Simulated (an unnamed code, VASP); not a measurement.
# Cross-check of HfSi2As4 between VASP and the unnamed code, part 2 of 2

Wanted: the spread between two codes on one cell, functional and k mesh. Of the first pair: The structure shown is the start of the unnamed-code relaxation below; VASP solves that cell, so the two are compared at the walk's first step.

VASP 6.6.1 and the unnamed code.

So far: The starting structure; the unnamed code: relaxation, PBE; VASP: single point, PBE, start cell, pair 1.

### 3. VASP: single point, PBE, start cell, pair 1 (continued)

Level of this step: PBE; plane waves and PAW (Hf_pv, As, Si) (VASP).

Numbers of over 12 decimals in the logs are rounded to 6 here.

From OUTCAR (step 3):

```text
ion  position               nearest neighbor table
   1  0.000  0.000  0.500-   2 2.88   3 2.88   3 2.88   2 2.88   3 2.88   2 2.88
   2  0.333  0.667  0.540-   6 2.27   1 2.88   1 2.88   1 2.88
   3  0.667  0.333  0.460-   7 2.27   1 2.88   1 2.88   1 2.88
   4  0.667  0.333  0.601-   6 2.27   6 2.27   6 2.27
   5  0.333  0.667  0.399-   7 2.27   7 2.27   7 2.27
   6  0.333  0.667  0.590-   4 2.27   4 2.27   4 2.27   2 2.27
   7  0.667  0.333  0.410-   5 2.27   5 2.27   5 2.27   3 2.27

  LATTYP: Found a hexagonal cell.
 ALAT       =     3.8436480000
 C/A-ratio  =    11.8637294570

 Subroutine GETGRP returns: Found 12 space group operations
 (whereof 12 operations were pure point group operations)

The static configuration has the point symmetry D_3d.

 Found      7 irreducible k-points:

   k-points           NKPTS =      7   k-points in BZ     NKDIM =      7   number of bands    NBANDS=     26

   dimension x,y,z NGX =    28 NGY =   28 NGZ =  300
   dimension x,y,z NGXF=    56 NGYF=   56 NGZF=  600

   ENCUT  =  400.0 eV  29.40 Ry    5.42 a.u.   6.27  6.27 74.36*2*pi/ulx,y,z

   NELECT =      38.0000    total number of electrons

 k-points in reciprocal lattice and weights: Automatic mesh
   0.00000000  0.00000000  0.00000000       0.028
   0.16666667 -0.00000000  0.00000000       0.167
   0.33333333  0.00000000  0.00000000       0.167
   0.50000000  0.00000000  0.00000000       0.083
   0.16666667  0.16666667  0.00000000       0.167
   0.33333333  0.16666667  0.00000000       0.333
   0.33333333  0.33333333  0.00000000       0.056

 dipolmoment           0.000000      0.000000     -0.000000 electrons x Angstroem

 average (electrostatic) potential at core
       1 -45.5093       2 -56.3815       3 -56.3815       4 -57.1260       5 -57.1260
       6 -92.9821       7 -92.9821

 E-fermi :  -2.2820

 k-point     1 :       0.0000    0.0000    0.0000
  band No.  band energies     occupation
    ...
     14      -4.3210      2.00000
     15      -3.4284      2.00000
     16      -3.2171      2.00000
     17      -3.2171      2.00000
     18      -2.9703      2.00000
     19      -1.8992      0.00000
     20      -1.5002      0.00000
     21      -1.5002      0.00000
     22      -1.0200      0.00000
     23      -0.7448      0.00000
    ...

 k-point     2 :       0.1667   -0.0000    0.0000
  band No.  band energies     occupation
    ...
     14      -4.2541      2.00000
     15      -3.7308      2.00000
     16      -3.1319      2.00000
     17      -3.1047      2.00000
     18      -2.9981      2.00000
     19      -1.9444      0.00000
     20      -1.9379      0.00000
     21      -1.3862      0.00000
     22      -0.8997      0.00000
     23      -0.3884      0.00000
    ...

 k-point     3 :       0.3333    0.0000    0.0000
  band No.  band energies     occupation
    ...
     16      -3.5589      2.00000
     17      -3.2350      2.00000
     18      -3.0827      2.00000
     19      -2.4473      1.99949
     20      -2.2962      1.34038
     21      -1.8887      0.00000
     22      -1.4184      0.00000
     23      -0.3763      0.00000
     24       0.5181      0.00000
     25       0.8868      0.00000
    ...

  Total        0.7371831      0.7371832      0.2733697      0.0000000      0.0000000      0.0000000
  in kB        2.0244322      2.0244325      0.7507205      0.0000000      0.0000000      0.0000000
  external PRESSURE =       1.5998617 kB  Pullay stress =       0.0000000 kB

  energy-cutoff  :      400.00
  volume of cell :      583.42
      direct lattice vectors                 reciprocal lattice vectors
     3.843648000  0.000000000  0.000000000     0.260169506  0.150208926  0.000000000
    -1.921824000  3.328697000  0.000000000     0.000000000  0.300417851  0.000000000
     0.000000000  0.000000000 45.600000000     0.000000000  0.000000000  0.021929825

 POSITION                                       TOTAL-FORCE (eV/Angst)
 -----------------------------------------------------------------------------------
      0.00000      0.00000     22.80000        -0.000000      0.000000     -0.000000
     -0.00000      2.21913     24.63663        -0.000000     -0.000000     -3.365515
      1.92182      1.10957     20.96337        -0.000000      0.000000      3.365515
      1.92182      1.10957     27.41160        -0.000000     -0.000000      2.226726
     -0.00000      2.21913     18.18840         0.000000      0.000000     -2.226726
     -0.00000      2.21913     26.91143         0.000000      0.000000     -0.956929
      1.92182      1.10957     18.68857         0.000000      0.000000      0.956929
 -----------------------------------------------------------------------------------
    total drift:                               -0.000000     -0.000000     -0.000000

  FREE ENERGIE OF THE ION-ELECTRON SYSTEM (eV)
  ---------------------------------------------------
  free  energy   TOTEN  =       -38.7880930494 eV

  energy  without entropy=      -38.7819499093  energy(sigma->0) =      -38.78502148

 vacuum level on the upper side and lower side of the slab         2.585         2.585

 total charge
# of ion       s       p       d       tot
------------------------------------------
    1        0.274   6.297   1.393   7.964
    2        1.219   1.541   0.034   2.794
    3        1.219   1.541   0.034   2.794
    4        1.206   1.660   0.047   2.913
    5        1.206   1.660   0.047   2.913
    6        0.760   0.869   0.000   1.629
    7        0.760   0.869   0.000   1.629
--------------------------------------------------
tot          6.644  14.437   1.554  22.635

[... 3 further parts left out ...]
```

### 4. Differences

Known differences besides the potentials themselves: the unnamed code cuts the interaction across the vacuum, VASP repeats the sheet with a dipole correction (LDIPOL); the data sets hold 94 valence electrons in the unnamed code (on its PAW soft_1 files) and 38 in VASP; the cutoff is 420 eV in the unnamed code and 400 eV in VASP. Total energies have different zeros and are not compared.

Forces (eV/Å; atoms numbered as in POSCAR):

```tsv
atom	unnamed code x, y, z	VASP x, y, z
Hf1	0.000, 0.000, 0.000	0.000, 0.000, 0.000
As2	0.000, 0.000, -3.305	0.000, 0.000, -3.366
As3	0.000, 0.000, 3.305	0.000, 0.000, 3.366
As4	0.000, 0.000, 2.217	0.000, 0.000, 2.227
As5	0.000, 0.000, -2.217	0.000, 0.000, -2.227
Si6	0.000, 0.000, -0.990	0.000, 0.000, -0.957
Si7	0.000, 0.000, 0.990	0.000, 0.000, 0.957
```

The forces differ by 22 meV/Å r.m.s., which is 1.7 % of the r.m.s. force of 1.280 eV/Å (both taken over all components). Where the cell holds vacuum, a pressure given here is an average over it and none of the material.

### 5. The unnamed code: relaxation, PBE

This run makes the geometry at which the two programs are then compared.

The structure compared here is the end of the unnamed-code relaxation.

This is the run of step 2 again, met here at its other cell.

### 6. VASP: single point, PBE, relaxed cell, pair 2

The same cell, functional, mesh and smearing now go to VASP, with its own data sets.

INCAR

```
SYSTEM = HfSi2As4
PREC = Accurate
ENCUT = 400
EDIFF = 1E-06
NELM = 120
ISMEAR = -1
SIGMA = 0.02
LREAL = .FALSE.
ALGO = Normal
GGA = PE
NBANDS = 26
LASPH = .TRUE.
LORBIT = 11
LWAVE = .FALSE.
LCHARG = .FALSE.
ISIF = 2
LDIPOL = .TRUE.
IDIPOL = 3
DIPOL = 0.5 0.5 0.5
LVHAR = .TRUE.
GGA_COMPAT = .FALSE.
NELMDL = -8
KPAR = 2
```

POSCAR

```
HfSi2As4
1.0
    3.7739973549      0.0000000000      0.0000000000
   -1.8869986775      3.2683775832      0.0000000000
    0.0000000000      0.0000000000     45.6000000000
Hf As Si
1 4 2
Direct
    0.0000000000      0.0000000000      0.5000000000
    0.3333333333      0.6666666667      0.5343334450
    0.6666666667      0.3333333333      0.4656665550
    0.6666666667      0.3333333333      0.6085764166
    0.3333333333      0.6666666667      0.3914235834
    0.3333333333      0.6666666667      0.5855201485
    0.6666666667      0.3333333333      0.4144798515
```

KPOINTS

```
Automatic mesh
0
Gamma
6 6 1
0 0 0
```

PAW data sets: Hf_pv, As and Si (PBE family, release 64).

Started as:

```bash
> mpirun -np 2 vasp_std
```

Output:

```text
[... set-up lines as in an earlier step ...]
 entering main loop
       N       E                     dE             d eps       ncg     rms          rms(c)
DAV:   1     0.185221545674E+03    0.18522E+03   -0.12576E+04   444   0.844E+02
DAV:   2    -0.215295697032E+02   -0.20675E+03   -0.20125E+03   514   0.175E+02
DAV:   3    -0.420806719389E+02   -0.20551E+02   -0.20434E+02   454   0.564E+01
DAV:   4    -0.426071084993E+02   -0.52644E+00   -0.52445E+00   528   0.104E+01
[...]
DAV:  26    -0.412394931755E+02   -0.17150E-05   -0.18515E-08   224   0.521E-04    0.640E-04
DAV:  27    -0.412394947198E+02   -0.15443E-05   -0.30189E-08   248   0.529E-04    0.426E-04
DAV:  28    -0.412394952589E+02   -0.53902E-06   -0.41700E-09   200   0.282E-04
   1 F= -.41239495E+02 E0= -.41234970E+02  d E =-.905026E-02
```

From OUTCAR (step 6):

```text
  Total        0.0496862      0.0496862      0.1712869     -0.0000000      0.0000000      0.0000000
  in kB        0.1415296      0.1415296      0.4879059     -0.0000000      0.0000000      0.0000000
  external PRESSURE =       0.2569884 kB  Pullay stress =       0.0000000 kB

 POSITION                                       TOTAL-FORCE (eV/Angst)
 -----------------------------------------------------------------------------------
      0.00000      0.00000     22.80000         0.000000      0.000000      0.000000
     -0.00000      2.17892     24.36561         0.000000      0.000000     -0.044457
      1.88700      1.08946     21.23439        -0.000000      0.000000      0.044457
      1.88700      1.08946     27.75108        -0.000000      0.000000      0.038787
     -0.00000      2.17892     17.84892         0.000000      0.000000     -0.038787
     -0.00000      2.17892     26.69972         0.000000      0.000000     -0.005351
      1.88700      1.08946     18.90028         0.000000     -0.000000      0.005351
 -----------------------------------------------------------------------------------
    total drift:                                0.000000      0.000000     -0.000000

  FREE ENERGIE OF THE ION-ELECTRON SYSTEM (eV)
  ---------------------------------------------------
  free  energy   TOTEN  =       -41.2394952589 eV

  energy  without entropy=      -41.2304449989  energy(sigma->0) =      -41.23497013

[... 1 part as in an earlier step ...]

[... 2 further parts left out ...]
[key lines of the parts left out:]
E-fermi :  -1.9795
```

### 7. Comparison

What differs besides the data sets and the points named for the pairs above, as far as they apply: the data sets hold 94 valence electrons in the unnamed code (on its PAW soft_1 files) and 38 in VASP. Total energies have different zeros and are not compared.

The largest component of a force difference here is 45 meV/Å. Where the cell holds vacuum, a pressure given here is an average over it and none of the material.

### 8. What the set-up changes

Further runs change the set-up of one program: the unnamed code's method, potentials or start, or VASP's data sets, cutoff or form of LDA. The table gives that difference for each run.

```tsv
run	r.m.s. force difference (meV/Å)
as above	18
VASP with the data sets Hf_pv, As_d and Si_sv_GW and a cutoff of 720 eV	11
```

### 9. Outcome

- r.m.s. force difference (single point, PBE, start cell, pair 1): 1.7 % of the r.m.s. force
- r.m.s. force difference (single point, PBE, relaxed cell, pair 2): 18 meV/Å

What this shows: The r.m.s. force difference is 18 meV/Å (single point, PBE, relaxed cell, pair 2), beyond the 12 meV/Å picked in this series as the mark of a large difference. The data sets hold unlike numbers of valence electrons (94 in the unnamed code and 38 in VASP), so part of the differences may come from the potentials. Single point, PBE, relaxed cell, pair 2, VASP with the data sets Hf_pv, As_d and Si_sv_GW and a cutoff of 720 eV: r.m.s. force difference goes from 18 to 11 meV/Å. Such differences can come from data sets, numerical settings and the points named under the comparisons, not from the functional's error against experiment.

[Lines on the potential files, build, host, timing and source positions are cut from VASP's logs without a mark.]

[Logs are printed without paths, hosts, clocks, repeated set-up lines and the standing remarks that a program may print on its own settings, such as how far it seeks lower states.]

[Hosts, paths, dates, database ids (printed as entryN), source tags and the programs' standing remarks are cut or masked in the printed files.]

[VASP runs that did not converge can be left out without a line of their own.]
